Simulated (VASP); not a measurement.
VASP runs on PtSb2 (space group Pa-3) share one base input (PBE GGA, plane waves, VASP's PBE PAW potentials (set 64)) and change the settings named in each case.

KPOINTS:
```
Regular mesh
0
Gamma
 3 3 3
```

POSCAR:
```
PtSb2
1
    6.4606080000     0.0000000000     0.0000000000
    0.0000000000     6.4606080000     0.0000000000
    0.0000000000     0.0000000000     6.4606080000
Sb Pt
8 4
Direct
  0.6250000000   0.8750000000   0.1250000000
  0.1250000000   0.6250000000   0.8750000000
  0.6250000000   0.6250000000   0.6250000000
  0.3750000000   0.3750000000   0.3750000000
  0.8750000000   0.1250000000   0.6250000000
  0.8750000000   0.3750000000   0.1250000000
  0.1250000000   0.8750000000   0.3750000000
  0.3750000000   0.1250000000   0.8750000000
  0.0000000000   0.5000000000   0.5000000000
  0.5000000000   0.0000000000   0.5000000000
  0.0000000000   0.0000000000   0.0000000000
  0.5000000000   0.5000000000   0.0000000000
```

### INCAR
```
SYSTEM=PtSb2
PREC=Accurate; ENCUT=300; LREAL=.FALSE.
LASPH=.TRUE.
EDIFF=1E-6; NELM=100; ALGO=Normal
LMAXMIX=6
ISMEAR=0; SIGMA=0.02
GGA=PE
ISIF=2
LWAVE=.FALSE.; LCHARG=.FALSE.
```

POTCAR, in this order: Sb Pt (PBE.64 set). Program: vasp_std.

```json
[
 {"change": "base run", "E(σ→0) (eV/atom)": "-5.2408", "pressure (GPa)": "4.57", "largest force (eV/Å)": "0.057", "−TS (eV)": "-0.0041"},
 {"change": "GGA_COMPAT = .FALSE., LNONCOLLINEAR = .TRUE., LSORBIT = .TRUE., MAGMOM = 0.0 0.0 0.0 0.0 0.0 0.0 0.0 0.0 0.0 0.0 0.0 0.0 0.0 0.0 0.0 0.0 0.0 0.0 0.0 0.0 0.0 0.0 0.0 0.0 0.0 0.0 0.0 0.0 0.0 0.0 0.0 0.0 0.0 0.0 0.0 0.0, program vasp_ncl", "E(σ→0) (eV/atom)": "-5.3969", "pressure (GPa)": "(withheld)", "largest force (eV/Å)": "(withheld)", "−TS (eV)": "(withheld)"},
 {"change": "EDIFF = 1E-02", "E(σ→0) (eV/atom)": "-5.2408", "pressure (GPa)": "5.06", "largest force (eV/Å)": "0.059", "−TS (eV)": "-0.0040"},
 {"change": "ENCUT = 180", "E(σ→0) (eV/atom)": "-5.2068", "pressure (GPa)": "-10.64", "largest force (eV/Å)": "0.078", "−TS (eV)": "-0.0044"},
 {"change": "SIGMA = 0.05", "E(σ→0) (eV/atom)": "-5.2411", "pressure (GPa)": "4.55", "largest force (eV/Å)": "0.055", "−TS (eV)": "-0.0108"},
 {"change": "NBANDS = 42", "E(σ→0) (eV/atom)": "-5.2406", "pressure (GPa)": "4.51", "largest force (eV/Å)": "0.045", "−TS (eV)": "-0.0032"},
 {"change": "GGA removed, IVDW = 10, LMIXTAU = .TRUE., METAGGA = R2SCAN (refused)", "E(σ→0) (eV/atom)": "-", "pressure (GPa)": "-", "largest force (eV/Å)": "-", "−TS (eV)": "-"}
]
```

Task: Complete the blanks.

Result: 
- GGA_COMPAT = .FALSE., LNONCOLLINEAR = .TRUE., LSORBIT = .TRUE., MAGMOM = 0.0 0.0 0.0 0.0 0.0 0.0 0.0 0.0 0.0 0.0 0.0 0.0 0.0 0.0 0.0 0.0 0.0 0.0 0.0 0.0 0.0 0.0 0.0 0.0 0.0 0.0 0.0 0.0 0.0 0.0 0.0 0.0 0.0 0.0 0.0 0.0, program vasp_ncl, pressure (GPa): 4.50
- GGA_COMPAT = .FALSE., LNONCOLLINEAR = .TRUE., LSORBIT = .TRUE., MAGMOM = 0.0 0.0 0.0 0.0 0.0 0.0 0.0 0.0 0.0 0.0 0.0 0.0 0.0 0.0 0.0 0.0 0.0 0.0 0.0 0.0 0.0 0.0 0.0 0.0 0.0 0.0 0.0 0.0 0.0 0.0 0.0 0.0 0.0 0.0 0.0 0.0, program vasp_ncl, largest force (eV/Å): 0.043
- GGA_COMPAT = .FALSE., LNONCOLLINEAR = .TRUE., LSORBIT = .TRUE., MAGMOM = 0.0 0.0 0.0 0.0 0.0 0.0 0.0 0.0 0.0 0.0 0.0 0.0 0.0 0.0 0.0 0.0 0.0 0.0 0.0 0.0 0.0 0.0 0.0 0.0 0.0 0.0 0.0 0.0 0.0 0.0 0.0 0.0 0.0 0.0 0.0 0.0, program vasp_ncl, −TS (eV): -0.0033

Energies of different potentials or functionals have different zeros.  Unless said otherwise, spin-orbit coupling is left out, though it shifts the bands of the heavy elements here.

Left out are runs that ran out of time, are held back, or changed the cell or the kind of run, fixed moments of cells without a moment, rows past the twelfth, gaps on odd meshes, pressures of charged cells and columns that move by less than the noise.

The structure is a typed PtSb2 crystal. The cell was not relaxed at this level, forces remain on its atoms, its lattice was scaled by up to 2.5 %.
